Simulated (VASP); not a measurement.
Computed with PBE GGA, VASP's PBE PAW potentials (set 64) (plane waves; VASP).

VASP ran on this input.

**KPOINTS**
```
Automatic mesh
0
gamma
 14 14 14
0 0 0
```

INCAR:
```
ALGO  =  Normal
EDIFF  =  1E-7
ENCUT  =  600
GGA  =  PE
ISIF  =  2
ISMEAR  =  1
LASPH  =  .TRUE.
LCHARG  =  .FALSE.
LMAXMIX  =  4
LREAL  =  .FALSE.
LWAVE  =  .FALSE.
NELM  =  100
PREC  =  Accurate
SIGMA  =  0.1
SYSTEM  =  TiN
```

### POSCAR
```
TiN
1
   -0.0000000000     2.1243941033     2.1243941033
    2.1243941033    -0.0000000000     2.1243941033
    2.1243941033     2.1243941033    -0.0000000000
Ti N
1 1
Direct
  0.0470722451  -0.0470722451   0.0470722451
  0.5000000000   0.5000000000   0.5000000000
```

POTCAR, in this order: Ti_sv N (PBE.64 set). Program: vasp_std.

Output of the run:

**OSZICAR**
```
       N       E                     dE             d eps       ncg     rms          rms(c)
DAV:   1     0.141897661130E+03    0.14190E+03   -0.89805E+03  5864   0.181E+03
DAV:   2    -0.989866025551E+01   -0.15180E+03   -0.14521E+03  6088   0.437E+02
DAV:   3    -0.237756795822E+02   -0.13877E+02   -0.13461E+02  7516   0.123E+02
DAV:   4    -0.245194212060E+02   -0.74374E+00   -0.74195E+00  8092   0.273E+01
DAV:   5    -0.245391693650E+02   -0.19748E-01   -0.19746E-01  7652   0.417E+00    0.189E+01
DAV:   6    -0.197324096659E+02    0.48068E+01   -0.31494E+01  7572   0.727E+01    0.666E+00
DAV:   7    -0.194543573320E+02    0.27805E+00   -0.33958E+00  7224   0.242E+01    0.513E+00
DAV:   8    -0.194640818655E+02   -0.97245E-02   -0.67749E-01  6584   0.121E+01    0.211E+00
DAV:   9    -0.194325580222E+02    0.31524E-01   -0.90319E-02  7496   0.475E+00    0.111E+00
DAV:  10    -0.194276971062E+02    0.48609E-02   -0.60864E-02  6224   0.387E+00    0.411E-01
DAV:  11    -0.194266117474E+02    0.10854E-02   -0.52741E-03  6512   0.116E+00    0.979E-02
DAV:  12    -0.194265547412E+02    0.57006E-04   -0.53859E-04  8664   0.343E-01    0.366E-02
DAV:  13    -0.194265511705E+02    0.35708E-05   -0.55317E-05  7064   0.871E-02    0.813E-03
DAV:  14    -0.194265515137E+02   -0.34325E-06   -0.40673E-06  6496   0.270E-02    0.333E-03
DAV:  15    -0.194265515733E+02   -0.59570E-07   -0.38467E-07  6860   0.971E-03
   1 F= -.19426552E+02 E0= -.19426267E+02  d E =-.854381E-03
```

**OUTCAR**
```
------------------------ aborting loop because EDIFF is reached ----------------------------------------
  FORCE on cell =-STRESS in cart. coord.  units (eV):
  Direction    XX          YY          ZZ          XY          YZ          ZX
  --------------------------------------------------------------------------------------
  Total        0.0740123      2.1087516      0.0740123      0.0000000     -0.0000000      0.0000000
  in kB        6.1841386    176.1979106      6.1841386      0.0000000     -0.0000000      0.0000000
  external PRESSURE =      62.8553959 kB  Pullay stress =       0.0000000 kB
  volume of cell :       19.17
      direct lattice vectors                 reciprocal lattice vectors
     0.000000000  2.124394103  2.124394103    -0.235361226  0.235361226  0.235361226
     2.124394103  0.000000000  2.124394103     0.235361226 -0.235361226  0.235361226
     2.124394103  2.124394103  0.000000000     0.235361226  0.235361226 -0.235361226
 POSITION                                       TOTAL-FORCE (eV/Angst)
 -----------------------------------------------------------------------------------
      2.12439      0.20000      2.12439         0.000000     -2.193454      0.000000
      2.12439      2.12439      2.12439         0.000000      2.193454      0.000000
 -----------------------------------------------------------------------------------
    total drift:                                0.000001     -0.000082      0.000001
  FREE ENERGIE OF THE ION-ELECTRON SYSTEM (eV)
  ---------------------------------------------------
  free  energy   TOTEN  =       -19.4265515733 eV

  energy  without entropy=      -19.4256971926  energy(sigma->0) =      -19.42626678
```
(Selected blocks of OUTCAR.)

The compound is TiN in the rock salt structure. This cell was strained or had an atom moved on purpose. The electron count is odd and the run is not spin-polarised, which forces a metal.
